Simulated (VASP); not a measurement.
Computed with PBE GGA + U (Dudarev), VASP's PBE PAW potentials (set 64) (plane waves; VASP).

Input for VASP

INCAR:
```
# general
SYSTEM   =MnSb
PREC     =Accurate
ENCUT    =400
LREAL    =.FALSE.
LASPH    =.TRUE.   # aspherical one-centre terms

# electronic loop
EDIFF    =1E-6   # SCF stop (eV)
NELM     =100
ALGO     =Normal   # blocked Davidson
LMAXMIX  =4

# smearing
ISMEAR   =1
SIGMA    =0.1

# functional
GGA      =PE   # PBE

# spin
ISPIN    =2   # spin-polarised
MAGMOM   =0.0 4.0

# DFT+U
LDAU     =.TRUE.
LDAUTYPE =2   # Dudarev
LDAUL    =-1 2
LDAUU    =0 6.0
LDAUJ    =0 0
LDAUPRINT=1

# ions
ISIF     =2   # forces and stress, cell fixed

# output
LWAVE    =.FALSE.
LCHARG   =.FALSE.
LORBIT   =10
```

### KPOINTS
```
kpoints
0
Gamma
 9 9 9
0 0 0
```

**POSCAR**
```
MnSb
1.0
  0.0000000000   3.1003300000   3.1003300000
  3.1003300000   0.0000000000   3.1003300000
  3.1003300000   3.1003300000   0.0000000000
Sb Mn
1 1
direct
  0.2500000000   0.2500000000   0.2500000000
  0.0000000000   0.0000000000   0.0000000000
```

POTCAR, in this order: Sb Mn_pv (PBE.64 set). Program: vasp_std.

What VASP printed:

OUTCAR:
```
 ion  position               nearest neighbor table
   1  0.250  0.250  0.250-   2 2.68   2 2.68   2 2.68   2 2.68
   2  0.000  0.000  0.000-   1 2.68   1 2.68   1 2.68   1 2.68
  LATTYP: Found a face centered cubic cell.
 ALAT       =     6.2006600000
 Subroutine PRICEL returns:
 Original cell was already a primitive cell.
 Subroutine GETGRP returns: Found 24 space group operations
The static configuration has the point symmetry T_d .
The dynamic configuration has the point symmetry T_d .
The overall configuration has the point symmetry T_d .
 Subroutine INISYM returns: Found 24 space group operations
 Subroutine IBZKPT returns following result:
 Found     35 irreducible k-points:

 Following reciprocal coordinates:
            Coordinates               Weight
  0.000000  0.000000  0.000000      1.000000
  0.111111  0.000000  0.000000      8.000000
  0.222222  0.000000  0.000000      8.000000
  0.333333  0.000000  0.000000      8.000000
  0.444444  0.000000  0.000000      8.000000
  0.111111  0.111111  0.000000      6.000000
  0.222222  0.111111  0.000000     24.000000
  0.333333  0.111111  0.000000     24.000000
...
```

File OSZICAR:
```
       N       E                     dE             d eps       ncg     rms          rms(c)
DAV:   1     0.813412721485E+02    0.81341E+02   -0.90330E+03  2604   0.903E+02
DAV:   2    -0.596780153740E+01   -0.87309E+02   -0.83727E+02  2226   0.234E+02
DAV:   3    -0.868654176662E+01   -0.27187E+01   -0.27058E+01  2597   0.492E+01
DAV:   4    -0.872359411546E+01   -0.37052E-01   -0.37050E-01  2430   0.571E+00
DAV:   5    -0.872481792695E+01   -0.12238E-02   -0.12238E-02  2795   0.104E+00    0.895E+00
DAV:   6    -0.981053775034E+01   -0.10857E+01   -0.13010E+01  2121   0.479E+01    0.131E+01
DAV:   7    -0.999852214528E+01   -0.18798E+00   -0.14420E+00  2149   0.152E+01    0.546E+00
DAV:   8    -0.999112226056E+01    0.73999E-02   -0.13723E-01  2479   0.422E+00    0.238E+00
DAV:   9    -0.999094186525E+01    0.18040E-03   -0.44403E-02  2514   0.232E+00    0.578E-01
DAV:  10    -0.999071208811E+01    0.22978E-03   -0.83713E-03  2466   0.116E+00    0.225E-01
DAV:  11    -0.999086267286E+01   -0.15058E-03   -0.73644E-04  2652   0.256E-01    0.469E-02
DAV:  12    -0.999089176407E+01   -0.29091E-04   -0.78333E-05  2282   0.633E-02    0.242E-02
DAV:  13    -0.999090505769E+01   -0.13294E-04   -0.26982E-05  2436   0.321E-02    0.167E-02
DAV:  14    -0.999090661989E+01   -0.15622E-05   -0.14284E-06  2289   0.106E-02    0.757E-03
DAV:  15    -0.999090609613E+01    0.52377E-06   -0.22705E-06  2118   0.106E-02
   1 F= -.99909061E+01 E0= -.99910166E+01  d E =0.331646E-03  mag=     4.0000
```

OUTCAR:
```
------------------------ aborting loop because EDIFF is reached ----------------------------------------
  FORCE on cell =-STRESS in cart. coord.  units (eV):
  Direction    XX          YY          ZZ          XY          YZ          ZX
  --------------------------------------------------------------------------------------
  Total        1.8768610      1.8768610      1.8768610      0.0000000     -0.0000000     -0.0000000
  in kB       50.4532243     50.4532243     50.4532243      0.0000000     -0.0000000     -0.0000000
  external PRESSURE =      50.4532243 kB  Pullay stress =       0.0000000 kB
  volume of cell :       59.60
      direct lattice vectors                 reciprocal lattice vectors
     0.000000000  3.100330000  3.100330000    -0.161273155  0.161273155  0.161273155
     3.100330000  0.000000000  3.100330000     0.161273155 -0.161273155  0.161273155
     3.100330000  3.100330000  0.000000000     0.161273155  0.161273155 -0.161273155
 POSITION                                       TOTAL-FORCE (eV/Angst)
 -----------------------------------------------------------------------------------
      1.55017      1.55017      1.55017         0.000000     -0.000000     -0.000000
      0.00000      0.00000      0.00000        -0.000000      0.000000      0.000000
 -----------------------------------------------------------------------------------
    total drift:                               -0.000001     -0.000001     -0.000001
  FREE ENERGIE OF THE ION-ELECTRON SYSTEM (eV)
  ---------------------------------------------------
  free  energy   TOTEN  =        -9.9909060961 eV

  energy  without entropy=       -9.9912377419  energy(sigma->0) =       -9.99101664

 total charge

# of ion       s       p       d       tot
------------------------------------------
    1        1.146   1.377   0.017   2.540
    2        0.330   6.207   4.846  11.383
--------------------------------------------------
tot          1.476   7.584   4.863  13.923

 magnetization (x)

# of ion       s       p       d       tot
------------------------------------------
    1       -0.005  -0.365   0.007  -0.364
    2        0.060   0.016   4.393   4.468
--------------------------------------------------
tot          0.055  -0.350   4.399   4.105
```
(Selected blocks of OUTCAR.)

**OUTCAR**
```
 val. band max:        4.0969227200   @ k =  -0.1111   0.1111   0.0000

 cond. band min:       4.1489248531   @ k =   0.3333   0.2222   0.1111


 Fermi energy:         4.1018162108

 spin component 1

 k-point     1 :       0.0000    0.0000    0.0000
  band No.  band energies     occupation
      1     -46.6932      1.00000
      2     -46.6932      1.00000
      3     -46.6932      1.00000
      4      -5.5023      1.00000
      5      -1.7338      1.00000
      6      -1.7338      1.00000
      7      -1.7338      1.00000
      8      -1.4508      1.00000
      9      -1.4508      1.00000
     10       6.1806      0.00000
     11       6.1806      0.00000
     12       6.1806      0.00000
     13       7.4066      0.00000
     14       9.4531      0.00000
     15       9.4531      0.00000

 k-point     2 :       0.1111    0.0000    0.0000
  band No.  band energies     occupation
      1     -46.6933      1.00000
      2     -46.6933      1.00000
      3     -46.6933      1.00000
      4      -5.4105      1.00000
      5      -1.7212      1.00000
      6      -1.7200      1.00000
      7      -1.7200      1.00000
      8      -1.4523      1.00000
      9      -1.4523      1.00000
     10       4.9470     -0.00000
     11       5.9877     -0.00000
     12       5.9877     -0.00000
     13       8.0172      0.00000
     14       9.7023      0.00000
     15       9.7025      0.00000

 k-point     3 :       0.2222    0.0000    0.0000
  band No.  band energies     occupation
      1     -46.6938      1.00000
      2     -46.6933      1.00000
      3     -46.6933      1.00000
      4      -5.1624      1.00000
      5      -1.6902      1.00000
      6      -1.6902      1.00000
      7      -1.6546      1.00000
      8      -1.4496      1.00000
      9      -1.4496      1.00000
     10       3.2289      1.00000
     11       5.5929     -0.00000
     12       5.5929     -0.00000
     13       8.0177      0.00000
...
```

The moments were started parallel, and other spin orders were not tried in this run. Unless said otherwise, spin-orbit coupling is left out, though it shifts the bands of the heavy elements here.

The structure was generated: MnSb was put into the zincblende type (F-43m), which need not be its known phase. The cell was not relaxed at this level. The run is one of a series of settings (LDAU = .TRUE., LDAUJ = 0 0, LDAUL = -1 2, LDAUTYPE = 2, LDAUU = 0 6.0 against the base run), some of them coarse on purpose.
